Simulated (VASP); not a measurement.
# C in VASP: single point with PBE

Aim: the single point of C with PBE.

All numbers are computed with VASP 6.6.1; they aren't measurements. Logs are shortened: lines on timing, memory, paths and dates and some standing lists are left out, and cuts for length are marked.

## 1. The cell of the first run

The cell holds a wire or tube with vacuum around it, 29 atoms: a = 8.000 Å, b = 8.000 Å, c = 37.120 Å, α = 90.00°, β = 90.00°, γ = 90.00°.

## 2. Single point, PBE

INCAR

```
SYSTEM = C
PREC = Accurate
ENCUT = 520
EDIFF = 1E-6
ISMEAR = -1
SIGMA = 0.1
LREAL = .FALSE.
LASPH = .TRUE.
NELM = 120
ALGO = Normal
ISIF = 2
LWAVE = .FALSE.
LCHARG = .TRUE.
GGA = PE
LELF = .TRUE.
LVHAR = .TRUE.
NBANDS = 78
GGA_COMPAT = .FALSE.
```

KPOINTS

```
Automatic mesh
0
G
  1 1 1
  0 0 0
```

POSCAR

```
C
1.0
    8.0000000000      0.0000000000      0.0000000000
    0.0000000000      8.0000000000      0.0000000000
    0.0000000000      0.0000000000     37.1200000000
C
29
Direct
    0.0000000000      0.0000000000      0.0000000000
    0.0000000000      0.0000000000      0.0344827590
    0.0000000000      0.0000000000      0.0689655170
    0.0000000000      0.0000000000      0.1034482760
    0.0000000000      0.0000000000      0.1379310340
    0.0000000000      0.0000000000      0.1724137930
    0.0000000000      0.0000000000      0.2068965520
    0.0000000000      0.0000000000      0.2413793100
    0.0000000000      0.0000000000      0.2758620690
    0.0000000000      0.0000000000      0.3103448280
    0.0000000000      0.0000000000      0.3448275860
    0.0000000000      0.0000000000      0.3793103450
    0.0000000000      0.0000000000      0.4137931030
    0.0000000000      0.0000000000      0.4482758620
    0.0000000000      0.0000000000      0.4827586210
    0.0000000000      0.0000000000      0.5172413790
    0.0000000000      0.0000000000      0.5517241380
    0.0000000000      0.0000000000      0.5862068970
    0.0000000000      0.0000000000      0.6206896550
    0.0000000000      0.0000000000      0.6551724140
    0.0000000000      0.0000000000      0.6896551720
    0.0000000000      0.0000000000      0.7241379310
    0.0000000000      0.0000000000      0.7586206900
    0.0000000000      0.0000000000      0.7931034480
    0.0000000000      0.0000000000      0.8275862070
    0.0000000000      0.0000000000      0.8620689660
    0.0000000000      0.0000000000      0.8965517240
    0.0000000000      0.0000000000      0.9310344830
    0.0000000000      0.0000000000      0.9655172410
```

Potentials or basis: VASP PAW PBE potentials, release 64 (C).

Run with:

```console
$ cat potpaw_PBE.64/C/POTCAR > POTCAR
$ mpirun -np 1 vasp_gam > vasp.out
```

OUTCAR:

```text
SYSTEM = C
   PREC = Accurate
   ENCUT = 520
   EDIFF = 1E-6
   ISMEAR = -1
   LREAL = .FALSE.
   LASPH = .TRUE.
   NELM = 120
   ISIF = 2
   GGA = PE

 ion  position               nearest neighbor table
   1  0.000  0.000  0.000-   2 1.28  29 1.28
   2  0.000  0.000  0.034-   3 1.28   1 1.28
   3  0.000  0.000  0.069-   2 1.28   4 1.28
   4  0.000  0.000  0.103-   5 1.28   3 1.28
   5  0.000  0.000  0.138-   4 1.28   6 1.28
   6  0.000  0.000  0.172-   5 1.28   7 1.28
[... 21 lines left out ...]
  28  0.000  0.000  0.931-  29 1.28  27 1.28
  29  0.000  0.000  0.966-  28 1.28   1 1.28

  LATTYP: Found a simple tetragonal cell.
 ALAT       =     8.0000000000
 C/A-ratio  =     4.6400000000

  Lattice vectors:

 A1 = (   8.0000000000,   0.0000000000,   0.0000000000)
 A2 = (   0.0000000000,   8.0000000000,   0.0000000000)
 A3 = (   0.0000000000,   0.0000000000,  37.1200000000)

Analysis of symmetry for initial positions (statically):
=====================================================================
 Subroutine PRICEL returns following result:

  LATTYP: Found a simple tetragonal cell.
 ALAT       =     8.0000000000
 C/A-ratio  =     0.1600000018

  Lattice vectors:

 A1 = (   8.0000000000,   0.0000000000,   0.0000000000)
 A2 = (   0.0000000000,   8.0000000000,   0.0000000000)
 A3 = (   0.0000000000,   0.0000000000,   1.2800000141)

  29 primitive cells build up your supercell.

 Routine SETGRP: Setting up the symmetry group for a
 simple tetragonal supercell.

 Subroutine GETGRP returns: Found 16 space group operations
 (whereof 16 operations were pure point group operations)
 out of a pool of 16 trial point group operations.

The static configuration has the point symmetry D_4h.

Analysis of symmetry for dynamics (positions and initial velocities):
=====================================================================
 Subroutine PRICEL returns following result:

  LATTYP: Found a simple tetragonal cell.
 ALAT       =     8.0000000000
 C/A-ratio  =     0.1600000018

  Lattice vectors:

 A1 = (   8.0000000000,   0.0000000000,   0.0000000000)
 A2 = (   0.0000000000,   8.0000000000,   0.0000000000)
 A3 = (   0.0000000000,   0.0000000000,   1.2800000141)

  29 primitive cells build up your supercell.

 Routine SETGRP: Setting up the symmetry group for a
 simple tetragonal supercell.

 Subroutine GETGRP returns: Found 16 space group operations
 (whereof 16 operations were pure point group operations)
 out of a pool of 16 trial point group operations.

The dynamic configuration has the point symmetry D_4h.

 Subroutine INISYM returns: Found 16 space group operations
 (whereof 16 operations are pure point group operations),
 and found    29 'primitive' translations

----------------------------------------------------------------------------------------

                                     Primitive cell

  volume of cell :      81.9200

  direct lattice vectors                    reciprocal lattice vectors
     8.000000000  0.000000000  0.000000000     0.125000000  0.000000000  0.000000000
     0.000000000  8.000000000  0.000000000     0.000000000  0.125000000  0.000000000
     0.000000000  0.000000000  1.280000014     0.000000000  0.000000000  0.781249991

  length of vectors
     8.000000000  8.000000000  1.280000014     0.125000000  0.125000000  0.781249991

  position of ions in fractional coordinates (direct lattice)
     0.000000000  0.000000000  0.000000000

  ion indices of the primitive-cell ions
   primitive index   ion index
                 1           1

----------------------------------------------------------------------------------------

 KPOINTS: Automatic mesh

Automatic generation of k-mesh.
 Grid dimensions read from file:
 generate k-points for:    1    1    1

 Generating k-lattice:

  Cartesian coordinates                     Fractional coordinates (reciprocal lattice)
     0.125000000  0.000000000  0.000000000     1.000000000  0.000000000  0.000000000
     0.000000000  0.125000000  0.000000000     0.000000000  1.000000000  0.000000000
     0.000000000  0.000000000  0.026939655     0.000000000  0.000000000  1.000000000

  Length of vectors
     0.125000000  0.125000000  0.026939655

  Shift w.r.t. Gamma in fractional coordinates (k-lattice)
     0.000000000  0.000000000  0.000000000

 Subroutine IBZKPT returns following result:
 ===========================================

 Found      1 irreducible k-points:

 Following reciprocal coordinates:
            Coordinates               Weight
  0.000000  0.000000  0.000000      1.000000
   k-points           NKPTS =      1   k-points in BZ     NKDIM =      1   number of bands    NBANDS=     78
   number of dos      NEDOS =    301   number of ions     NIONS =     29
   total plane-waves  NPLWV = ******
   dimension x,y,z NGX =    60 NGY =   60 NGZ =  280
   dimension x,y,z NGXF=   120 NGYF=  120 NGZF=  560
   ions per type =              29
   NGX,Y,Z   is equivalent  to a cutoff of  12.47, 12.47, 12.54 a.u.
   NGXF,Y,Z  is equivalent  to a cutoff of  24.94, 24.94, 25.08 a.u.
 SYSTEM =  C
   PREC   = accura    normal or accurate (medium, high low for compatibility)
   ISTART =      0    job   : 0-new  1-cont  2-samecut
   ICHARG =      2    charge: 1-file 2-atom 10-const
   ISPIN  =      1    spin polarized calculation?
   LNONCOLLINEAR =      F non collinear calculations
   LSORBIT =      F    spin-orbit coupling
   LASPH  =      T    aspherical Exc in radial PAW
   ENCUT  =  520.0 eV  38.22 Ry    6.18 a.u.  14.87 14.87 69.02*2*pi/ulx,y,z
   NELM   =    120;   NELMIN=  2; NELMDL= -5     # of ELM steps
   EDIFF  = 0.1E-05   stopping-criterion for ELM
   LREAL  =      F    real-space projection
   EDIFFG = 0.1E-04   stopping-criterion for IOM
   NSW    =      0    number of steps for IOM
   IBRION =     -1    ionic relax: 0-MD 1-quasi-New 2-CG
   NFREE  =      0    steps in history (QN), initial steepest desc. (CG)
   ISIF   =      2    stress and relaxation
   ISYM   =      2    0-nonsym 1-usesym 2-fastsym
   POTIM  = 0.5000    time-step for ionic-motion
   TEBEG  =    0.0;   TEEND  =   0.0 temperature during run
   PSTRESS=    0.0 pullay stress
   NELECT =     116.0000    total number of electrons
   NUPDOWN=      -1.0000    fix difference up-down
   EMIN   =  10.00;   EMAX   =-10.00  energy-range for DOS
   EFERMI =   0.00;   METHOD = LEGACY
   ISMEAR =    -1;   SIGMA  =   0.10  broadening in eV -4-tet -1-fermi 0-gaus
   EFERMI_NEDOS =   21; number of points for ismear=-14 and -15
   IALGO  =     38    algorithm
   IMIX   =      4    mixing-type and parameters
     AMIX     =   0.40;   BMIX     =  1.00
     AMIX_MAG =   1.60;   BMIX_MAG =  1.00
  volume/ion in A,a.u.               =      81.92       552.82
  Fermi-wavevector in a.u.,A,eV,Ry     =   0.598363  1.130742  4.871409  0.358038
  Thomas-Fermi vector in A             =   1.649439
   LORBIT       =      0    0 simple, 1 ext, 2 COOP (PROOUT), +10 PAW based schemes
   GGA     = PE    functional components
   LHFCALC =     F    Hartree Fock is set to
   AEXX    =    0.0000 exact exchange contribution
   IVDW    =     0    specifies the selected vdW correction
   LEPSILON=     F    determine dielectric tensor
   LRPA    =     F    only Hartree local field effects (RPA)
 non-spin polarized calculation
  energy-cutoff  :      520.00
  volume of cell :     2375.68
 maximum number of plane-waves:     31958
 NGX is ok and might be reduce to    60
   NGX = 29   NGY = 29   NGZ =139

 number of electron     115.9999999 magnetization

 Free energy of the ion-electron system (eV)
  ---------------------------------------------------
  ext. energy  EPLUGINS =         0.00000000
  ---------------------------------------------------
  free energy    TOTEN  =      -239.09852138 eV

  energy without entropy =     -238.64863182  energy(sigma->0) =     -238.87357660

 E-fermi :  -4.4633     XC(G=0):  -2.2750

 val. band max:       -4.5732039867   @ k =   0.0000   0.0000   0.0000
 cond. band min:      -3.0870941026   @ k =   0.0000   0.0000   0.0000
 fundamental gap:      1.4861098841
 Fermi energy:        -4.4633429912

 k-point     1 :       0.0000    0.0000    0.0000
  band No.  band energies     occupation
      1     -20.4960      2.00000
      2     -20.4342      2.00000
      3     -20.4342      2.00000
      4     -20.2501      2.00000
      5     -20.2501      2.00000
      6     -19.9468      2.00000
[... 62 lines left out ...]
     69       0.0260      0.00000
     70       0.0260      0.00000
 [bands above 70 left out]

------------------------ aborting loop because EDIFF is reached ----------------------------------------

  FORCE on cell =-STRESS in cart. coord.  units (eV):
  Direction    XX          YY          ZZ          XY          YZ          ZX
  --------------------------------------------------------------------------------------
  -------------------------------------------------------------------------------------
  Total       -0.0595187     -0.0595187      7.2904895      0.0000000      0.0000000      0.0000000
  in kB       -0.0401399     -0.0401399      4.9167636      0.0000000      0.0000000      0.0000000
  external PRESSURE =       1.6121613 kB  Pullay stress =       0.0000000 kB

 VOLUME and BASIS-vectors are now :
 -----------------------------------------------------------------------------
  energy-cutoff  :      520.00
  volume of cell :     2375.68
      direct lattice vectors                 reciprocal lattice vectors
     8.000000000  0.000000000  0.000000000     0.125000000  0.000000000  0.000000000
     0.000000000  8.000000000  0.000000000     0.000000000  0.125000000  0.000000000
     0.000000000  0.000000000 37.120000000     0.000000000  0.000000000  0.026939655

 POSITION                                       TOTAL-FORCE (eV/Angst)
 -----------------------------------------------------------------------------------
      0.00000      0.00000      0.00000        -0.000000     -0.000000      0.000000
      0.00000      0.00000      1.28000         0.000000      0.000000      0.000000
      0.00000      0.00000      2.56000        -0.000000     -0.000000      0.000000
      0.00000      0.00000      3.84000        -0.000000     -0.000000      0.000000
      0.00000      0.00000      5.12000        -0.000000     -0.000000     -0.000000
      0.00000      0.00000      6.40000        -0.000000     -0.000000      0.000000
[... 21 lines left out ...]
      0.00000      0.00000     34.56000        -0.000000      0.000000      0.000000
      0.00000      0.00000     35.84000         0.000000      0.000000      0.000000
 -----------------------------------------------------------------------------------
    total drift:                                0.000000     -0.000000      0.000000

  FREE ENERGIE OF THE ION-ELECTRON SYSTEM (eV)
  ---------------------------------------------------
  free  energy   TOTEN  =      -239.0985213822 eV

  energy  without entropy=     -238.6486318216  energy(sigma->0) =     -238.87357660
```

Wall time 7.3 min (1 thread of Intel Xeon (Emerald Rapids), shared host); peak memory 1.5 GiB.

Results:

* Free energy: -239.0985 eV
* Band gap on the k mesh: zero (filled and empty bands touch)

The gap in the log of VASP goes by the Fermi energy; the results here count the filled bands.